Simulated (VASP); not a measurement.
# BiB2Sb (P-4m2) in VASP: single point with PBE

Aim: the single point of BiB2Sb with PBE.

Everything below comes from runs of VASP 6.6.1. Logs are shortened: lines on timing, memory, paths and dates and some standing lists are left out, and cuts for length are marked.

## Step 1: The cell of the first run

The structure is tetragonal, space group P-4m2 (No. 115). The conventional cell has a = 3.793 Å, b = 3.793 Å, c = 5.365 Å, α = 90.00°, β = 90.00°, γ = 90.00°. Within 3.0 Å of Sb (site symmetry -4m2) lie 4 B at 2.29 Å. Within 3.0 Å of B (site symmetry 2mm) lie 2 Sb at 2.29 Å and 2 Bi at 2.36 Å. Bi (site symmetry -4m2) has 4 B at 2.36 Å within 3.1 Å.

## Step 2: Single point, PBE

The input, INCAR:

```
PREC = Accurate
ENCUT = 500
EDIFF = 1E-6
ISMEAR = 0
SIGMA = 0.01
LREAL = False
LASPH = True
NELM = 120
ALGO = Normal
ISIF = 2
LWAVE = False
LCHARG = False
GGA = PE
NBANDS = 21
GGA_COMPAT = False
```

The input, KPOINTS:

```
regular mesh
0
Gamma
  4 4 2
```

The input, POSCAR:

```
BiB2Sb
1.0
    3.7932038829      0.0000000000      0.0000000000
    0.0000000000      3.7932038829      0.0000000000
    0.0000000000      0.0000000000      5.3645596203
Sb B Bi
1 2 1
Direct
    0.0000000000      0.0000000000      0.0000000000
    0.0000000000      0.5000000000      0.7618180387
    0.5000000000      0.0000000000      0.2381819613
    0.5000000000      0.5000000000      0.5000000000
```

Potentials or basis: VASP PAW PBE potentials, release 64 (Sb, B, Bi_d).

The run is started by

```bash
$ cat potpaw_PBE.64/Sb/POTCAR potpaw_PBE.64/B/POTCAR potpaw_PBE.64/Bi_d/POTCAR > POTCAR
$ mpirun -np 1 vasp_std > vasp.out
```

OUTCAR:

```text
PREC = Accurate
   ENCUT = 500
   EDIFF = 1E-6
   ISMEAR = 0
   LREAL = False
   LASPH = True
   NELM = 120
   ISIF = 2
   GGA = PE

 ion  position               nearest neighbor table
   1  0.000  0.000  0.000-   2 2.29   3 2.29   2 2.29   3 2.29   4 3.79   4 3.79   4 3.79   4 3.79
                             4 3.79   4 3.79   4 3.79   4 3.79
   2  0.000  0.500  0.762-   1 2.29   1 2.29   4 2.36   4 2.36
   3  0.500  0.000  0.238-   1 2.29   1 2.29   4 2.36   4 2.36
   4  0.500  0.500  0.500-   2 2.36   3 2.36   3 2.36   2 2.36   1 3.79   1 3.79   1 3.79   1 3.79
                             1 3.79   1 3.79   1 3.79   1 3.79

  LATTYP: Found a simple tetragonal cell.
 ALAT       =     3.7932038829
 C/A-ratio  =     1.4142555438

  Lattice vectors:

 A1 = (   3.7932038829,   0.0000000000,   0.0000000000)
 A2 = (   0.0000000000,   3.7932038829,   0.0000000000)
 A3 = (   0.0000000000,   0.0000000000,   5.3645596203)

Analysis of symmetry for initial positions (statically):
=====================================================================
 Subroutine PRICEL returns:
 Original cell was already a primitive cell.

 Routine SETGRP: Setting up the symmetry group for a
 simple tetragonal supercell.

 Subroutine GETGRP returns: Found  8 space group operations
 (whereof  8 operations were pure point group operations)
 out of a pool of 16 trial point group operations.

The static configuration has the point symmetry D_2d.

Analysis of symmetry for dynamics (positions and initial velocities):
=====================================================================
 Subroutine PRICEL returns:
 Original cell was already a primitive cell.

 Routine SETGRP: Setting up the symmetry group for a
 simple tetragonal supercell.

 Subroutine GETGRP returns: Found  8 space group operations
 (whereof  8 operations were pure point group operations)
 out of a pool of 16 trial point group operations.

The dynamic configuration has the point symmetry D_2d.

 Subroutine INISYM returns: Found  8 space group operations
 (whereof  8 operations are pure point group operations),
 and found     1 'primitive' translations

----------------------------------------------------------------------------------------

                                     Primitive cell

  volume of cell :      77.1874

  direct lattice vectors                    reciprocal lattice vectors
     3.793203883  0.000000000  0.000000000     0.263629383  0.000000000  0.000000000
     0.000000000  3.793203883  0.000000000     0.000000000  0.263629383  0.000000000
     0.000000000  0.000000000  5.364559620     0.000000000  0.000000000  0.186408591

  length of vectors
     3.793203883  3.793203883  5.364559620     0.263629383  0.263629383  0.186408591

  position of ions in fractional coordinates (direct lattice)
     0.000000000  0.000000000  0.000000000
     0.000000000  0.500000000  0.761818039
     0.500000000  0.000000000  0.238181961
     0.500000000  0.500000000  0.500000000

  ion indices of the primitive-cell ions
   primitive index   ion index
                 1           1
                 2           2
                 3           3
                 4           4

----------------------------------------------------------------------------------------

 KPOINTS: regular mesh

Automatic generation of k-mesh.
 Grid dimensions read from file:
 generate k-points for:    4    4    2

 Generating k-lattice:

  Cartesian coordinates                     Fractional coordinates (reciprocal lattice)
     0.065907346  0.000000000  0.000000000     0.250000000  0.000000000  0.000000000
     0.000000000  0.065907346  0.000000000     0.000000000  0.250000000  0.000000000
     0.000000000  0.000000000  0.093204295     0.000000000  0.000000000  0.500000000

  Length of vectors
     0.065907346  0.065907346  0.093204295

  Shift w.r.t. Gamma in fractional coordinates (k-lattice)
     0.000000000  0.000000000  0.000000000

 Subroutine IBZKPT returns following result:
 ===========================================

 Found     12 irreducible k-points:

 Following reciprocal coordinates:
            Coordinates               Weight
  0.000000  0.000000  0.000000      1.000000
  0.250000  0.000000  0.000000      4.000000
  0.500000  0.000000  0.000000      2.000000
  0.250000  0.250000  0.000000      4.000000
  0.500000  0.250000  0.000000      4.000000
  0.500000  0.500000  0.000000      1.000000
  0.000000  0.000000  0.500000      1.000000
  0.250000  0.000000  0.500000      4.000000
  0.500000  0.000000  0.500000      2.000000
  0.250000  0.250000  0.500000      4.000000
  0.500000  0.250000  0.500000      4.000000
  0.500000  0.500000  0.500000      1.000000
   k-points           NKPTS =     12   k-points in BZ     NKDIM =     12   number of bands    NBANDS=     21
   number of dos      NEDOS =    301   number of ions     NIONS =      4
   total plane-waves  NPLWV =  31360
   dimension x,y,z NGX =    28 NGY =   28 NGZ =   40
   dimension x,y,z NGXF=    56 NGYF=   56 NGZF=   80
   ions per type =               1   2   1
   NGX,Y,Z   is equivalent  to a cutoff of  12.27, 12.27, 12.40 a.u.
   NGXF,Y,Z  is equivalent  to a cutoff of  24.54, 24.54, 24.79 a.u.
 SYSTEM =  unknown system
   PREC   = accura    normal or accurate (medium, high low for compatibility)
   ISTART =      0    job   : 0-new  1-cont  2-samecut
   ICHARG =      2    charge: 1-file 2-atom 10-const
   ISPIN  =      1    spin polarized calculation?
   LNONCOLLINEAR =      F non collinear calculations
   LSORBIT =      F    spin-orbit coupling
   LASPH  =      T    aspherical Exc in radial PAW
   ENCUT  =  500.0 eV  36.75 Ry    6.06 a.u.   6.92  6.92  9.78*2*pi/ulx,y,z
   NELM   =    120;   NELMIN=  2; NELMDL= -5     # of ELM steps
   EDIFF  = 0.1E-05   stopping-criterion for ELM
   LREAL  =      F    real-space projection
   EDIFFG = 0.1E-04   stopping-criterion for IOM
   NSW    =      0    number of steps for IOM
   IBRION =     -1    ionic relax: 0-MD 1-quasi-New 2-CG
   NFREE  =      0    steps in history (QN), initial steepest desc. (CG)
   ISIF   =      2    stress and relaxation
   ISYM   =      2    0-nonsym 1-usesym 2-fastsym
   POTIM  = 0.5000    time-step for ionic-motion
   TEBEG  =    0.0;   TEEND  =   0.0 temperature during run
   PSTRESS=    0.0 pullay stress
   NELECT =      26.0000    total number of electrons
   NUPDOWN=      -1.0000    fix difference up-down
   EMIN   =  10.00;   EMAX   =-10.00  energy-range for DOS
   EFERMI =   0.00;   METHOD = LEGACY
   ISMEAR =     0;   SIGMA  =   0.01  broadening in eV -4-tet -1-fermi 0-gaus
   EFERMI_NEDOS =   21; number of points for ismear=-14 and -15
   IALGO  =     38    algorithm
   IMIX   =      4    mixing-type and parameters
     AMIX     =   0.40;   BMIX     =  1.00
     AMIX_MAG =   1.60;   BMIX_MAG =  1.00
  volume/ion in A,a.u.               =      19.30       130.22
  Fermi-wavevector in a.u.,A,eV,Ry     =   1.139070  2.152530 17.653298  1.297481
  Thomas-Fermi vector in A             =   2.275774
   LORBIT       =      0    0 simple, 1 ext, 2 COOP (PROOUT), +10 PAW based schemes
   GGA     = PE    functional components
   LHFCALC =     F    Hartree Fock is set to
   AEXX    =    0.0000 exact exchange contribution
   IVDW    =     0    specifies the selected vdW correction
   LEPSILON=     F    determine dielectric tensor
   LRPA    =     F    only Hartree local field effects (RPA)
 non-spin polarized calculation
 Gauss-broadening in eV      SIGMA  =   0.01
  energy-cutoff  :      500.00
  volume of cell :       77.19
 maximum number of plane-waves:      1990
 NGX is ok and might be reduce to    28
   NGX = 13   NGY = 13   NGZ = 19

 number of electron      26.0000000 magnetization

 Free energy of the ion-electron system (eV)
  ---------------------------------------------------
  ext. energy  EPLUGINS =         0.00000000
  ---------------------------------------------------
  free energy    TOTEN  =       -18.90695391 eV

  energy without entropy =      -18.90695391  energy(sigma->0) =      -18.90695391

 E-fermi :   7.5243     XC(G=0): -10.0673

 val. band max:        7.4134511521   @ k =   0.0000   0.0000   0.0000
 cond. band min:       8.0607239365   @ k =   0.5000   0.5000   0.0000
 fundamental gap:      0.6472727843
 Fermi energy:         7.5243268110

 k-point     1 :       0.0000    0.0000    0.0000
  band No.  band energies     occupation
      1     -15.6580      2.00000
      2     -15.5744      2.00000
      3     -15.5744      2.00000
      4     -15.5533      2.00000
      5     -15.5199      2.00000
      6      -6.5609      2.00000
[... 13 lines left out ...]
     20      14.4595      0.00000
     21      16.4099      0.00000

 k-point     2 :       0.2500    0.0000    0.0000
  band No.  band energies     occupation
      1     -15.6308      2.00000
      2     -15.5891      2.00000
      3     -15.5731      2.00000
      4     -15.5390      2.00000
      5     -15.5301      2.00000
      6      -6.0075      2.00000
[... 13 lines left out ...]
     20      14.6686      0.00000
     21      15.0741      0.00000

 k-point     3 :       0.5000    0.0000    0.0000
  band No.  band energies     occupation
      1     -15.6100      2.00000
      2     -15.6047      2.00000
      3     -15.5718      2.00000
      4     -15.5404      2.00000
      5     -15.5173      2.00000
      6      -4.8678      2.00000
[... 13 lines left out ...]
     20      12.7825      0.00000
     21      13.1301      0.00000
[... 169 lines left out ...]
 k-point    11 :       0.5000    0.2500    0.5000
  band No.  band energies     occupation
      1     -15.6039      2.00000
      2     -15.5897      2.00000
      3     -15.5649      2.00000
      4     -15.5525      2.00000
      5     -15.5151      2.00000
      6      -4.2051      2.00000
[... 13 lines left out ...]
     20      14.2579      0.00000
     21      14.8867      0.00000

 k-point    12 :       0.5000    0.5000    0.5000
  band No.  band energies     occupation
      1     -15.6017      2.00000
      2     -15.6017      2.00000
      3     -15.5647      2.00000
      4     -15.5277      2.00000
      5     -15.5121      2.00000
      6      -3.5368      2.00000
[... 13 lines left out ...]
     20      13.5199      0.00000
     21      13.5620      0.00000

------------------------ aborting loop because EDIFF is reached ----------------------------------------

  FORCE on cell =-STRESS in cart. coord.  units (eV):
  Direction    XX          YY          ZZ          XY          YZ          ZX
  --------------------------------------------------------------------------------------
  -------------------------------------------------------------------------------------
  Total        0.9703047      0.9703047      0.2478084      0.0000000      0.0000000      0.0000000
  in kB       20.1405943     20.1405943      5.1437529      0.0000000      0.0000000      0.0000000
  external PRESSURE =      15.1416472 kB  Pullay stress =       0.0000000 kB

 VOLUME and BASIS-vectors are now :
 -----------------------------------------------------------------------------
  energy-cutoff  :      500.00
  volume of cell :       77.19
      direct lattice vectors                 reciprocal lattice vectors
     3.793203883  0.000000000  0.000000000     0.263629383  0.000000000  0.000000000
     0.000000000  3.793203883  0.000000000     0.000000000  0.263629383  0.000000000
     0.000000000  0.000000000  5.364559620     0.000000000  0.000000000  0.186408591

 POSITION                                       TOTAL-FORCE (eV/Angst)
 -----------------------------------------------------------------------------------
      0.00000      0.00000      0.00000        -0.000000      0.000000      0.000000
      0.00000      1.89660      4.08682        -0.000000      0.000000      0.008793
      1.89660      0.00000      1.27774        -0.000000      0.000000     -0.008793
      1.89660      1.89660      2.68228         0.000000     -0.000000      0.000000
 -----------------------------------------------------------------------------------
    total drift:                                0.000000      0.000000      0.000000

  FREE ENERGIE OF THE ION-ELECTRON SYSTEM (eV)
  ---------------------------------------------------
  free  energy   TOTEN  =       -18.9069539085 eV

  energy  without entropy=      -18.9069539085  energy(sigma->0) =      -18.90695391
```

Wall time 20 s (1 thread of Intel Xeon 8481C, shared host); peak memory 0.18 GiB.

What came out:

```
Free energy            : -18.9070 eV
Pressure               : 1.5 GPa
Largest force          : 0.009 eV/Å
Band gap on the k mesh : 0.65 eV (least direct gap 0.84 eV)
```

Forces in eV/Å, atoms in the order of the input:
```
Sb   0.000  0.000  0.000
B    0.000  0.000  0.009
B    0.000  0.000 -0.009
Bi   0.000  0.000  0.000
```

Caveat: the k points lie up to 0.59 Å⁻¹ apart; spin-orbit coupling is left out, which moves the levels of the heavy elements.
